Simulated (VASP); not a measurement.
# Si3Sn (P1) in VASP: single point with r2SCAN

Aim: the single point of Si3Sn with r2SCAN.

All numbers are computed with VASP 6.6.1; they aren't measurements. Logs are shortened: lines on timing, memory, paths and dates and some standing lists are left out, and cuts for length are marked.

## (1) The cell of the first run

The typed cell holds 16 atoms: a = 8.075 Å, b = 8.075 Å, c = 5.749 Å, α = 90.00°, β = 90.00°, γ = 90.00°.

## (2) Single point, r2SCAN

File POSCAR:

```
Si3Sn
1.0
    8.0752778220      0.0000000000      0.0000000000
    0.0000000000      8.0752778220      0.0000000000
    0.0000000000      0.0000000000      5.7486205295
Si Sn
12 4
Direct
    0.2508551464      0.0031918406      0.7677680197
    0.2510163792      0.2516725795      0.0023242098
   -0.0003483471      0.2467065585      0.2282337116
    0.2506665460      0.4982499784      0.7754084614
    0.2490272216      0.7509183131     -0.0016151701
    0.0043550204      0.7456523643      0.2202464041
    0.7536909731      0.0011650373      0.7703161093
    0.7492973163      0.2511688198     -0.0001363805
    0.4996509209      0.2496737629      0.2238538782
    0.7479979182      0.5014066499      0.7718869209
    0.7432736226      0.7485483637     -0.0001224642
    0.4977032479      0.7545302012      0.2325737093
    0.0026317361     -0.0026068453      0.4981384639
   -0.0020679165      0.5009016518      0.4996710055
    0.5007150329      0.0006404733      0.5012616479
    0.4993867813      0.5003821651      0.5031203547
```

File INCAR.step1:

```
SYSTEM = Si3Sn
  PREC = Accurate
  ENCUT = 520
  ISMEAR = -1
  SIGMA = 0.02
  LREAL = Auto
  LASPH = .True.
  NELM = 60
  NBANDS = 66
  GGA = PE
  ALGO = Normal
  EDIFF = 1E-4
  LWAVE = .True.
  LCHARG = .False.
```

File INCAR.step2:

```
SYSTEM = Si3Sn
  PREC = Accurate
  ENCUT = 520
  EDIFF = 1E-7
  ISMEAR = -1
  SIGMA = 0.02
  LREAL = Auto
  LASPH = .True.
  NELM = 60
  ALGO = Normal
  ISIF = 2
  LWAVE = .False.
  LCHARG = .False.
  METAGGA = R2SCAN
  LMIXTAU = .True.
  NBANDS = 66
  ISTART = 1
```

File KPOINTS:

```
regular mesh
0
Gamma
  2 2 2
  0 0 0
```

Potentials or basis: VASP PAW PBE potentials, release 64 (Si, Sn_d).

Command:

```sh
> cat potpaw_PBE.64/Si/POTCAR potpaw_PBE.64/Sn_d/POTCAR > POTCAR
> cp INCAR.step1 INCAR
> mpirun -np 1 vasp_std > vasp.out
> cp INCAR.step2 INCAR
> mpirun -np 1 vasp_std > vasp.out
```

OUTCAR:

```text
SYSTEM = Si3Sn
   PREC = Accurate
   ENCUT = 520
   EDIFF = 1E-7
   ISMEAR = -1
   LREAL = Auto
   LASPH = .True.
   NELM = 60
   ISIF = 2
   METAGGA = R2SCAN
   ISTART = 1

 ion  position               nearest neighbor table
   1  0.251  0.003  0.768-   2 2.42   5 2.43  15 2.53  13 2.53
   2  0.251  0.252  0.002-   9 2.38   4 2.38   3 2.41   1 2.42
   3  1.000  0.247  0.228-   2 2.41   8 2.41  13 2.54  14 2.58
   4  0.251  0.498  0.775-   2 2.38   5 2.41  16 2.55  14 2.58
   5  0.249  0.751  0.998-   6 2.35   4 2.41  12 2.42   1 2.43
   6  0.004  0.746  0.220-   5 2.35  11 2.46  14 2.55  13 2.59
[... 8 lines left out ...]
  15  0.501  0.001  0.501-  12 2.52   1 2.53   7 2.56   9 2.57
  16  0.499  0.500  0.503-  10 2.53   4 2.55  12 2.58   9 2.58

  LATTYP: Found a simple tetragonal cell.
 ALAT       =     8.0752778220
 C/A-ratio  =     0.7118789788

  Lattice vectors:

 A1 = (   8.0752778220,   0.0000000000,   0.0000000000)
 A2 = (   0.0000000000,   8.0752778220,   0.0000000000)
 A3 = (   0.0000000000,   0.0000000000,   5.7486205295)

Analysis of symmetry for initial positions (statically):
=====================================================================
 Subroutine PRICEL returns:
 Original cell was already a primitive cell.

 Routine SETGRP: Setting up the symmetry group for a
 simple tetragonal supercell.

 Subroutine GETGRP returns: Found  1 space group operations
 (whereof  1 operations were pure point group operations)
 out of a pool of 16 trial point group operations.

The static configuration has the point symmetry C_1 .

Analysis of symmetry for dynamics (positions and initial velocities):
=====================================================================
 Subroutine PRICEL returns:
 Original cell was already a primitive cell.

 Routine SETGRP: Setting up the symmetry group for a
 simple tetragonal supercell.

 Subroutine GETGRP returns: Found  1 space group operations
 (whereof  1 operations were pure point group operations)
 out of a pool of 16 trial point group operations.

The dynamic configuration has the point symmetry C_1 .

[... 105 lines left out ...]
   LSORBIT =      F    spin-orbit coupling
   LASPH  =      T    aspherical Exc in radial PAW
   ENCUT  =  520.0 eV  38.22 Ry    6.18 a.u.  15.01 15.01 10.69*2*pi/ulx,y,z
   NELM   =     60;   NELMIN=  2; NELMDL=  0     # of ELM steps
   EDIFF  = 0.1E-06   stopping-criterion for ELM
   LREAL  =      T    real-space projection
   EDIFFG = 0.1E-05   stopping-criterion for IOM
   NSW    =      0    number of steps for IOM
   IBRION =     -1    ionic relax: 0-MD 1-quasi-New 2-CG
   NFREE  =      0    steps in history (QN), initial steepest desc. (CG)
   ISIF   =      2    stress and relaxation
   ISYM   =      2    0-nonsym 1-usesym 2-fastsym
   POTIM  = 0.5000    time-step for ionic-motion
   TEBEG  =    0.0;   TEEND  =   0.0 temperature during run
   PSTRESS=    0.0 pullay stress
   NELECT =     104.0000    total number of electrons
   NUPDOWN=      -1.0000    fix difference up-down
   EMIN   =  10.00;   EMAX   =-10.00  energy-range for DOS
   EFERMI =   0.00;   METHOD = LEGACY
   ISMEAR =    -1;   SIGMA  =   0.02  broadening in eV -4-tet -1-fermi 0-gaus
   EFERMI_NEDOS =   21; number of points for ismear=-14 and -15
   IALGO  =     38    algorithm
   IMIX   =      4    mixing-type and parameters
     AMIX     =   0.40;   BMIX     =  1.00
     AMIX_MAG =   1.60;   BMIX_MAG =  1.00
  volume/ion in A,a.u.               =      23.43       158.11
  Fermi-wavevector in a.u.,A,eV,Ry     =   1.067726  2.017709 15.511165  1.140038
  Thomas-Fermi vector in A             =   2.203351
   LORBIT       =      0    0 simple, 1 ext, 2 COOP (PROOUT), +10 PAW based schemes
   METAGGA = R2SCAN    functional components
   LHFCALC =     F    Hartree Fock is set to
   AEXX    =    0.0000 exact exchange contribution
   IVDW    =     0    specifies the selected vdW correction
   LEPSILON=     F    determine dielectric tensor
   LRPA    =     F    only Hartree local field effects (RPA)
 non-spin polarized calculation
  energy-cutoff  :      520.00
  volume of cell :      374.87
 maximum number of plane-waves:     10128
   NGX = 31   NGY = 31   NGZ = 21

 number of electron     104.0000025 magnetization

 Free energy of the ion-electron system (eV)
  ---------------------------------------------------
  ext. energy  EPLUGINS =         0.00000000
  ---------------------------------------------------
  free energy    TOTEN  =      -201.62772058 eV

  energy without entropy =     -201.62771819  energy(sigma->0) =     -201.62771939

 E-fermi :   6.1514     XC(G=0):  -9.8212

 val. band max:        5.9342756802   @ k =   0.0000   0.0000   0.0000
 cond. band min:       6.3676434534   @ k =   0.0000   0.0000   0.0000
 fundamental gap:      0.4333677733
 Fermi energy:         6.1513807704

 k-point     1 :       0.0000    0.0000    0.0000
  band No.  band energies     occupation
      1     -16.0363      2.00000
      2     -16.0204      2.00000
      3     -16.0201      2.00000
      4     -16.0110      2.00000
      5     -16.0064      2.00000
      6     -16.0048      2.00000
[... 525 lines left out ...]
     63      10.1371      0.00000
     64      10.1509      0.00000
 [bands above 64 left out]

------------------------ aborting loop because EDIFF is reached ----------------------------------------

  FORCE on cell =-STRESS in cart. coord.  units (eV):
  Direction    XX          YY          ZZ          XY          YZ          ZX
  --------------------------------------------------------------------------------------
  -------------------------------------------------------------------------------------
  Total        1.7366327      0.3363663     -1.5983512      0.0146139     -0.0854102     -0.6490320
  in kB        7.4223250      1.4376213     -6.8313135      0.0624594     -0.3650413     -2.7739468
  external PRESSURE =       0.6762109 kB  Pullay stress =       0.0000000 kB

 VOLUME and BASIS-vectors are now :
 -----------------------------------------------------------------------------
  energy-cutoff  :      520.00
  volume of cell :      374.87
      direct lattice vectors                 reciprocal lattice vectors
     8.075277822  0.000000000  0.000000000     0.123834749  0.000000000  0.000000000
     0.000000000  8.075277822  0.000000000     0.000000000  0.123834749  0.000000000
     0.000000000  0.000000000  5.748620530     0.000000000  0.000000000  0.173954777

 POSITION                                       TOTAL-FORCE (eV/Angst)
 -----------------------------------------------------------------------------------
      2.02573      0.02577      4.41361        -0.011270     -0.102623      0.600309
      2.02703      2.03233      0.01336        -0.199646     -0.197342     -0.116688
      8.07246      1.99222      1.31203        -0.033293      0.279145     -0.183231
      2.02420      4.02351      4.45753        -0.215845      0.210376      0.071468
      2.01096      6.06387      5.73934         0.377358      0.052694     -0.200703
      0.03517      6.02135      1.26611        -0.667148      0.288064      0.009215
[... 8 lines left out ...]
      4.04341      0.00517      2.88156         0.208177      0.319430      0.029060
      4.03269      4.04073      2.89225        -0.098422     -0.058462     -0.372004
 -----------------------------------------------------------------------------------
    total drift:                                0.003786      0.001296      0.002048

  FREE ENERGIE OF THE ION-ELECTRON SYSTEM (eV)
  ---------------------------------------------------
  free  energy   TOTEN  =      -201.6277205837 eV

  energy  without entropy=     -201.6277181880  energy(sigma->0) =     -201.62771939
```

OUTCAR.step1:

```text
SYSTEM = Si3Sn
   PREC = Accurate
   ENCUT = 520
   ISMEAR = -1
   LREAL = Auto
   LASPH = .True.
[... 786 lines left out ...]
      0.03517      6.02135      1.26611        -0.646008      0.271383     -0.087513
[... 8 lines left out ...]
      4.04341      0.00517      2.88156         0.206468      0.311288      0.038560
      4.03269      4.04073      2.89225        -0.095843     -0.055129     -0.364148
 -----------------------------------------------------------------------------------
    total drift:                                0.004129      0.001079      0.002769

  FREE ENERGIE OF THE ION-ELECTRON SYSTEM (eV)
  ---------------------------------------------------
  free  energy   TOTEN  =       -77.7614468326 eV

  energy  without entropy=      -77.7613288451  energy(sigma->0) =      -77.76138784
```

OSZICAR.step1:

```text
N       E                     dE             d eps       ncg     rms          rms(c)
DAV:   1     0.899256302788E+03    0.89926E+03   -0.44131E+04  1072   0.170E+03
DAV:   2     0.757670589595E+02   -0.82349E+03   -0.79449E+03  1056   0.442E+02
DAV:   3    -0.693262222586E+02   -0.14509E+03   -0.13812E+03  1210   0.168E+02
DAV:   4    -0.787891859686E+02   -0.94630E+01   -0.92614E+01  1278   0.438E+01
DAV:   5    -0.791290019001E+02   -0.33982E+00   -0.33818E+00  1504   0.854E+00    0.123E+01
DAV:   6    -0.781057444318E+02    0.10233E+01   -0.11131E+00  1328   0.452E+00    0.745E+00
DAV:   7    -0.777547282528E+02    0.35102E+00   -0.12385E+00  1368   0.360E+00    0.808E-01
DAV:   8    -0.777560237790E+02   -0.12955E-02   -0.13839E-01  1312   0.209E+00    0.370E-01
DAV:   9    -0.777600316277E+02   -0.40078E-02   -0.12969E-02  1296   0.405E-01    0.186E-01
DAV:  10    -0.777608851938E+02   -0.85357E-03   -0.10276E-03  1248   0.153E-01    0.979E-02
DAV:  11    -0.777614447306E+02   -0.55954E-03   -0.80093E-04  1086   0.125E-01    0.200E-02
DAV:  12    -0.777614468326E+02   -0.21020E-05   -0.37234E-05   764   0.395E-02
   1 F= -.77761447E+02 E0= -.77761388E+02  d E =-.117987E-03
```

Wall time 12 min (1 thread of Intel Xeon 6975P-C, shared host); peak memory 0.52 GiB.

What came out:

```yaml
Free_energy: -201.6277 eV
Pressure: 0.1 GPa
Largest_force: 0.727 eV/Å
Band_gap_on_the_k_mesh: 0.43 eV
```

Forces on the atoms (eV/Å):
```
Si  -0.011 -0.103  0.600
Si  -0.200 -0.197 -0.117
Si  -0.033  0.279 -0.183
Si  -0.216  0.210  0.071
Si   0.377  0.053 -0.201
Si  -0.667  0.288  0.009
Si  -0.229 -0.134  0.358
Si   0.145 -0.065 -0.112
Si   0.084  0.109  0.107
Si   0.089 -0.089  0.296
Si   0.522  0.273  0.056
Si  -0.123 -0.443 -0.383
Sn  -0.082 -0.212 -0.217
Sn   0.233 -0.230  0.057
Sn   0.208  0.319  0.029
Sn  -0.098 -0.058 -0.372
```

Caveat: the k points lie up to 0.55 Å⁻¹ apart; the PAW data sets were made with another functional, which shifts forces and pressure a little; spin-orbit coupling is left out, which moves the levels of the heavy elements.
